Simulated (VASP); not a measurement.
# BF (P4_2/mmc) in VASP: density of states with PBE0+TS

Aim: the density of states of BF with PBE0+TS.

Program: VASP 6.6.1. These are calculated values, not measurements. Logs are shortened: lines on timing, memory, paths and dates and some standing lists are left out, and cuts for length are marked.

### 1 Starting point

It takes space group P4_2/mmc (No. 131, tetragonal). The conventional cell has a = 2.912 Å, b = 2.912 Å, c = 5.165 Å, α = 90.00°, β = 90.00°, γ = 90.00°. B (site symmetry mmm) is surrounded by 4 F at 1.95 Å. F (site symmetry -4m2) has 4 B at 1.95 Å as nearest neighbours.

The cell was built by a generator and needn't be a form met in nature.

### 2 Density of states, PBE0+TS

Contents of POSCAR:

```
BF
1.0
    2.9115261600      0.0000000000      0.0000000000
    0.0000000000      2.9115261600      0.0000000000
    0.0000000000      0.0000000000      5.1653836300
B F
2 2
Direct
    0.0000000000      0.5000000000      0.0000000000
    0.5000000000      0.0000000000      0.5000000000
    0.5000000000      0.5000000000      0.7500000000
    0.5000000000      0.5000000000      0.2500000000
```

Contents of INCAR.step1:

```
  ALGO = Normal
  EDIFF = 1E-5
  ENCUT = 520
  GGA = PE
  ISIF = 2
  ISMEAR = 0
  LASPH = T
  LCHARG = F
  LREAL = F
  LWAVE = T
  NELM = 60
  PREC = Accurate
  SIGMA = 0.05
```

Contents of INCAR.step2:

```
  AEXX = 0.25
  ALGO = Normal
  EDIFF = 1E-6
  ENCUT = 520
  GGA = PE
  HFRCUT = -1
  ISIF = 2
  ISMEAR = -5
  ISTART = 1
  IVDW = 2
  LASPH = T
  LCHARG = F
  LHFCALC = T
  LORBIT = 11
  LREAL = F
  LWAVE = F
  NEDOS = 1001
  NELM = 60
  PREC = Accurate
  PRECFOCK = Normal
  SIGMA = 0.05
```

Contents of KPOINTS:

```
k-points
0
Gamma
  5 5 3
```

Potentials or basis: VASP PAW PBE potentials, release 64 (B, F).

Command:

```console
$ cat potpaw_PBE.64/B/POTCAR potpaw_PBE.64/F/POTCAR > POTCAR
$ cp INCAR.step1 INCAR
$ mpirun -np 1 vasp_std > vasp.out
$ cp INCAR.step2 INCAR
$ mpirun -np 1 vasp_std > vasp.out
```

OUTCAR:

```text
AEXX = 0.25
   EDIFF = 1E-6
   ENCUT = 520
   GGA = PE
   ISIF = 2
   ISMEAR = -5
   ISTART = 1
   IVDW = 2
   LASPH = T
   LHFCALC = T
   LORBIT = 11
   LREAL = F
   NELM = 60
   PREC = Accurate
   PRECFOCK = Normal
  IVDW =   2

 ion  position               nearest neighbor table
   1  0.000  0.500  0.000-   3 1.95   4 1.95   3 1.95   4 1.95
   2  0.500  0.000  0.500-   3 1.95   4 1.95   3 1.95   4 1.95
   3  0.500  0.500  0.750-   1 1.95   2 1.95   2 1.95   1 1.95
   4  0.500  0.500  0.250-   1 1.95   2 1.95   2 1.95   1 1.95

  LATTYP: Found a simple tetragonal cell.
 ALAT       =     2.9115261600
 C/A-ratio  =     1.7741154797

  Lattice vectors:

 A1 = (   2.9115261600,   0.0000000000,   0.0000000000)
 A2 = (   0.0000000000,   2.9115261600,   0.0000000000)
 A3 = (   0.0000000000,   0.0000000000,   5.1653836300)

Analysis of symmetry for initial positions (statically):
=====================================================================
 Subroutine PRICEL returns:
 Original cell was already a primitive cell.

 Routine SETGRP: Setting up the symmetry group for a
 simple tetragonal supercell.

 Subroutine GETGRP returns: Found 16 space group operations
 (whereof  8 operations were pure point group operations)
 out of a pool of 16 trial point group operations.

The static configuration has the point symmetry D_2h.
 The point group associated with its full space group is D_4h.

Analysis of symmetry for dynamics (positions and initial velocities):
=====================================================================
 Subroutine PRICEL returns:
 Original cell was already a primitive cell.

 Routine SETGRP: Setting up the symmetry group for a
 simple tetragonal supercell.

 Subroutine GETGRP returns: Found 16 space group operations
 (whereof  8 operations were pure point group operations)
 out of a pool of 16 trial point group operations.

The dynamic configuration has the point symmetry D_2h.
 The point group associated with its full space group is D_4h.

 Subroutine INISYM returns: Found 16 space group operations
 (whereof  8 operations are pure point group operations),
 and found     1 'primitive' translations

----------------------------------------------------------------------------------------

                                     Primitive cell

  volume of cell :      43.7869

  direct lattice vectors                    reciprocal lattice vectors
     2.911526160  0.000000000  0.000000000     0.343462482  0.000000000  0.000000000
     0.000000000  2.911526160  0.000000000     0.000000000  0.343462482  0.000000000
     0.000000000  0.000000000  5.165383630     0.000000000  0.000000000  0.193596463

  length of vectors
     2.911526160  2.911526160  5.165383630     0.343462482  0.343462482  0.193596463

  position of ions in fractional coordinates (direct lattice)
     0.000000000  0.500000000  0.000000000
     0.500000000  0.000000000  0.500000000
     0.500000000  0.500000000  0.750000000
     0.500000000  0.500000000  0.250000000

  ion indices of the primitive-cell ions
   primitive index   ion index
                 1           1
                 2           2
                 3           3
                 4           4

----------------------------------------------------------------------------------------

 KPOINTS: k-points

Automatic generation of k-mesh.
 Grid dimensions read from file:
 generate k-points for:    5    5    3

 Generating k-lattice:

  Cartesian coordinates                     Fractional coordinates (reciprocal lattice)
     0.068692496  0.000000000  0.000000000     0.200000000  0.000000000  0.000000000
     0.000000000  0.068692496  0.000000000     0.000000000  0.200000000  0.000000000
     0.000000000  0.000000000  0.064532154     0.000000000  0.000000000  0.333333333

  Length of vectors
     0.068692496  0.068692496  0.064532154

  Shift w.r.t. Gamma in fractional coordinates (k-lattice)
     0.000000000  0.000000000  0.000000000

 TETIRR: Found    104 inequivalent tetrahedra from      450

 Subroutine IBZKPT returns following result:
 ===========================================

 Found     12 irreducible k-points:

 Following reciprocal coordinates:
            Coordinates               Weight
  0.000000  0.000000  0.000000      1.000000
  0.200000  0.000000  0.000000      4.000000
  0.400000  0.000000  0.000000      4.000000
  0.200000  0.200000  0.000000      4.000000
  0.400000  0.200000  0.000000      8.000000
  0.400000  0.400000  0.000000      4.000000
  0.000000  0.000000  0.333333      2.000000
  0.200000  0.000000  0.333333      8.000000
  0.400000  0.000000  0.333333      8.000000
  0.200000  0.200000  0.333333      8.000000
  0.400000  0.200000  0.333333     16.000000
  0.400000  0.400000  0.333333      8.000000
   k-points           NKPTS =     12   k-points in BZ     NKDIM =     75   number of bands    NBANDS=     14
   number of dos      NEDOS =   1001   number of ions     NIONS =      4
   total plane-waves  NPLWV =  23040
   dimension x,y,z NGX =    24 NGY =   24 NGZ =   40
   dimension x,y,z NGXF=    48 NGYF=   48 NGZF=   80
   ions per type =               2   2
   NGX,Y,Z   is equivalent  to a cutoff of  13.70, 13.70, 12.87 a.u.
   NGXF,Y,Z  is equivalent  to a cutoff of  27.41, 27.41, 25.75 a.u.
 SYSTEM =  unknown system
   PREC   = accura    normal or accurate (medium, high low for compatibility)
   ISTART =      1    job   : 0-new  1-cont  2-samecut
   ICHARG =      0    charge: 1-file 2-atom 10-const
   ISPIN  =      1    spin polarized calculation?
   LNONCOLLINEAR =      F non collinear calculations
   LSORBIT =      F    spin-orbit coupling
   LASPH  =      T    aspherical Exc in radial PAW
   ENCUT  =  520.0 eV  38.22 Ry    6.18 a.u.   5.41  5.41  9.60*2*pi/ulx,y,z
   NELM   =     60;   NELMIN=  2; NELMDL=  0     # of ELM steps
   EDIFF  = 0.1E-05   stopping-criterion for ELM
   LREAL  =      F    real-space projection
   EDIFFG = 0.1E-04   stopping-criterion for IOM
   NSW    =      0    number of steps for IOM
   IBRION =     -1    ionic relax: 0-MD 1-quasi-New 2-CG
   NFREE  =      0    steps in history (QN), initial steepest desc. (CG)
   ISIF   =      2    stress and relaxation
   ISYM   =      3    0-nonsym 1-usesym 2-fastsym
   POTIM  = 0.5000    time-step for ionic-motion
   TEBEG  =    0.0;   TEEND  =   0.0 temperature during run
   PSTRESS=    0.0 pullay stress
   NELECT =      20.0000    total number of electrons
   NUPDOWN=      -1.0000    fix difference up-down
   EMIN   =  10.00;   EMAX   =-10.00  energy-range for DOS
   EFERMI =   0.00;   METHOD = LEGACY
   ISMEAR =    -5;   SIGMA  =   0.05  broadening in eV -4-tet -1-fermi 0-gaus
   EFERMI_NEDOS =   21; number of points for ismear=-14 and -15
   IALGO  =     38    algorithm
   IMIX   =      1    mixing-type and parameters
     AMIX     =   0.40;   BMIX     =  1.00
     AMIX_MAG =   1.60;   BMIX_MAG =  1.00
  volume/ion in A,a.u.               =      10.95        73.87
  Fermi-wavevector in a.u.,A,eV,Ry     =   1.260773  2.382515 21.627115  1.589548
  Thomas-Fermi vector in A             =   2.394266
   LORBIT       =     11    0 simple, 1 ext, 2 COOP (PROOUT), +10 PAW based schemes
   GGA     = PE    functional components
   LHFCALC =     T    Hartree Fock is set to
   PRECFOCK=normal    Normal, Fast or Accurate (Low or Medium for compatibility)
   ENCUT4O =  -1.0   cutoff for four orbital integrals eV
   NKREDX  =     1    reduce k-point grid by
   NKREDY  =     1    reduce k-point grid by
   NKREDZ  =     1    reduce k-point grid by
   AEXX    =    0.2500 exact exchange contribution
   HFSCREEN=    0.0000 screening length (either q_TF or 0.3 A-1)
   HFSCREENC=   0.0000 screening length for correlation (either q_TF or 0.3 A-1)
   ENCUTFOCK=  -1.0 apply spherical cutoff to Coloumb kernel
   IVDW    =     2    specifies the selected vdW correction
   LEPSILON=     F    determine dielectric tensor
   LRPA    =     F    only Hartree local field effects (RPA)
 non-spin polarized calculation
 Fermi weights with tetrahedron method with Bloechl corrections
  energy-cutoff  :      520.00
  volume of cell :       43.79
 maximum number of plane-waves:      1195
 NGX is ok and might be reduce to    24
  NGX = 18; NGY = 18; NGZ = 30

 number of electron      19.9999998 magnetization

 Free energy of the ion-electron system (eV)
  ---------------------------------------------------
  ext. energy  EPLUGINS =         0.00000000
  ---------------------------------------------------
  free energy    TOTEN  =       -18.46267246 eV

  energy without entropy =      -18.46267246  energy(sigma->0) =      -18.46267246

 E-fermi :   1.6877     XC(G=0):  -7.8832

 val. band max:        1.6623132219   @ k =   0.4000   0.4000   0.0000
 cond. band min:       3.3572034307   @ k =   0.4000   0.4000   0.0000
 fundamental gap:      1.6948902088
 Fermi energy:         1.6876849859

 k-point     1 :       0.0000    0.0000    0.0000
  band No.  band energies     occupation
      1     -26.7491      2.00000
      2     -26.1158      2.00000
      3      -9.9918      2.00000
      4      -6.0939      2.00000
      5      -6.0939      2.00000
      6      -5.4558      2.00000
      7      -5.1382      2.00000
      8      -5.1382      2.00000
      9      -4.2237      2.00000
     10       1.6492      2.00000
     11       4.6765      0.00000
     12       8.0325      0.00000
     13       8.0325      0.00000
     14       8.8308      0.00000
[... 173 lines left out ...]
      1     -26.1721      2.00000
      2     -25.8838      2.00000
      3      -8.1042      2.00000
      4      -8.0334      2.00000
      5      -7.5365      2.00000
      6      -7.0399      2.00000
      7      -6.9975      2.00000
      8      -5.9108      2.00000
      9       1.1174      2.00000
     10       1.5915      2.00000
     11       3.8294      0.00000
     12       4.7003      0.00000
     13       7.9704      0.00000
     14       9.3654      0.00000

------------------------ aborting loop because EDIFF is reached ----------------------------------------

  Hirshfeld charges:
            ion         q(e)
   ------------------------------
      1     B        0.13437554
      2     B        0.13437554
      3     F       -0.13437554
      4     F       -0.13437554

  Tkatchenko/Scheffler method for vdW energy calculation

  Number of pair interactions contributing to vdW energy:  119452

  Edisp (eV):   -0.35911

  FORCE on cell =-STRESS in cart. coord.  units (eV):
  Direction    XX          YY          ZZ          XY          YZ          ZX
  --------------------------------------------------------------------------------------
  -------------------------------------------------------------------------------------
  Total      -3.25031    -3.25031     3.28990     0.00000     0.00000     0.00000
  in kB    -118.92988  -118.92988   120.37847     0.00000     0.00000     0.00000
  external pressure =      -39.16 kB  Pullay stress =        0.00 kB

 VOLUME and BASIS-vectors are now :
 -----------------------------------------------------------------------------
  energy-cutoff  :      520.00
  volume of cell :       43.79
      direct lattice vectors                 reciprocal lattice vectors
     2.911526160  0.000000000  0.000000000     0.343462482  0.000000000  0.000000000
     0.000000000  2.911526160  0.000000000     0.000000000  0.343462482  0.000000000
     0.000000000  0.000000000  5.165383630     0.000000000  0.000000000  0.193596463

 POSITION                                       TOTAL-FORCE (eV/Angst)
 -----------------------------------------------------------------------------------
      0.00000      1.45576      0.00000         0.000000      0.000000      0.000000
      1.45576      0.00000      2.58269         0.000000      0.000000      0.000000
      1.45576      1.45576      3.87404         0.000000      0.000000      0.000000
      1.45576      1.45576      1.29135         0.000000      0.000000     -0.000000
 -----------------------------------------------------------------------------------
    total drift:                                0.000000     -0.000000      0.000000

  FREE ENERGIE OF THE ION-ELECTRON SYSTEM (eV)
  ---------------------------------------------------
  free  energy   TOTEN  =       -18.8217817551 eV

  energy  without entropy=      -18.8217817551  energy(sigma->0) =      -18.82178176

 total charge

# of ion       s       p       d       tot
------------------------------------------
    1        0.848   0.415   0.000   1.263
    2        0.848   0.415   0.000   1.263
    3        1.773   4.306   0.000   6.080
    4        1.773   4.306   0.000   6.080
--------------------------------------------------
tot          5.243   9.442   0.000  14.685
```

It took 4.7 min on 1 thread of Intel Xeon 6975P-C (Granite Rapids), shared host; peak memory 0.16 GiB.

Results:

```
Free energy                                           : -18.8218 eV
Pressure                                              : -3.9 GPa
Band gap on the k mesh                                : 1.69 eV, direct
Valence electrons inside the program's atomic spheres : B 1.26; F 6.08
Hirshfeld charges                                     : B +0.13; F -0.13 e
Dispersion energy per atom                            : -0.090 eV
```

Levels at points of the mesh, in eV from the valence-band top:
```tsv
k point	band 8	band 9	band 10	band 11	band 12	band 13
(0.00, 0.00, 0.00)	-6.80	-5.89	-0.01	3.01	6.37	6.37
```

States per cell in windows of 0.5 eV (zero at the valence-band top; states under -8 eV left out):
```csv
from (eV),total,F3_p,F4_p,B1_p,B2_p,B1_s,B2_s
-8.0,1.81,0.65,0.65,0.04,0.04,0.00,0.00
-7.5,1.61,0.62,0.62,0.02,0.02,0.00,0.00
-7.0,0.97,0.39,0.39,0.00,0.00,0.00,0.00
-6.5,0.00,0.00,0.00,0.00,0.00,0.00,0.00
-6.0,0.00,0.00,0.00,0.00,0.00,0.00,0.00
-5.5,0.01,0.00,0.00,0.00,0.00,0.00,0.00
-5.0,0.02,0.00,0.00,0.00,0.00,0.00,0.00
-4.5,0.04,0.00,0.00,0.00,0.00,0.01,0.01
-4.0,0.09,0.01,0.01,0.00,0.00,0.01,0.01
-3.5,0.14,0.02,0.02,0.00,0.00,0.02,0.02
-3.0,0.17,0.02,0.02,0.00,0.00,0.02,0.02
-2.5,0.23,0.03,0.03,0.00,0.00,0.03,0.03
-2.0,0.35,0.05,0.05,0.01,0.01,0.05,0.05
-1.5,1.10,0.14,0.14,0.04,0.04,0.15,0.15
-1.0,1.41,0.15,0.15,0.09,0.09,0.16,0.16
-0.5,0.44,0.04,0.04,0.04,0.04,0.05,0.05
0.0,0.00,0.00,0.00,0.00,0.00,0.00,0.00
0.5,0.00,0.00,0.00,0.00,0.00,0.00,0.00
1.0,0.00,0.00,0.00,0.00,0.00,0.00,0.00
1.5,0.12,0.01,0.01,0.01,0.01,0.02,0.02
2.0,0.90,0.06,0.06,0.10,0.10,0.11,0.11
2.5,0.22,0.01,0.01,0.03,0.03,0.02,0.02
3.0,0.30,0.02,0.02,0.05,0.05,0.03,0.03
3.5,0.34,0.01,0.01,0.06,0.06,0.02,0.02
4.0,0.37,0.01,0.01,0.07,0.07,0.02,0.02
4.5,0.64,0.02,0.02,0.13,0.13,0.03,0.03
5.0,1.19,0.04,0.04,0.26,0.26,0.04,0.04
5.5,0.92,0.04,0.04,0.21,0.21,0.02,0.02
6.0,0.90,0.04,0.04,0.22,0.22,0.01,0.01
6.5,1.43,0.07,0.07,0.38,0.38,0.01,0.01
7.0,0.68,0.05,0.05,0.17,0.17,0.00,0.00
7.5,0.18,0.02,0.02,0.05,0.05,0.00,0.00
```

Caveat: the k mesh is coarse (spacing up to 0.43 Å⁻¹), so the values aren't converged, least of all with exact exchange; the PAW data sets were made with another functional, which shifts forces and pressure a little; an odd mesh through Γ misses points on the zone boundary, where band edges often lie.

### 3 For comparison

An earlier run on the cell as given: functional PBE; potentials or basis VASP PAW PBE potentials, release 64 (B, F); cutoff 520 eV; k mesh 9 × 9 × 5; occupations fermi-dirac, width 0.05 eV; no spin polarisation.

* Pressure: -1.7 GPa
* Band gap on the k mesh: none (metal or under the smearing width)
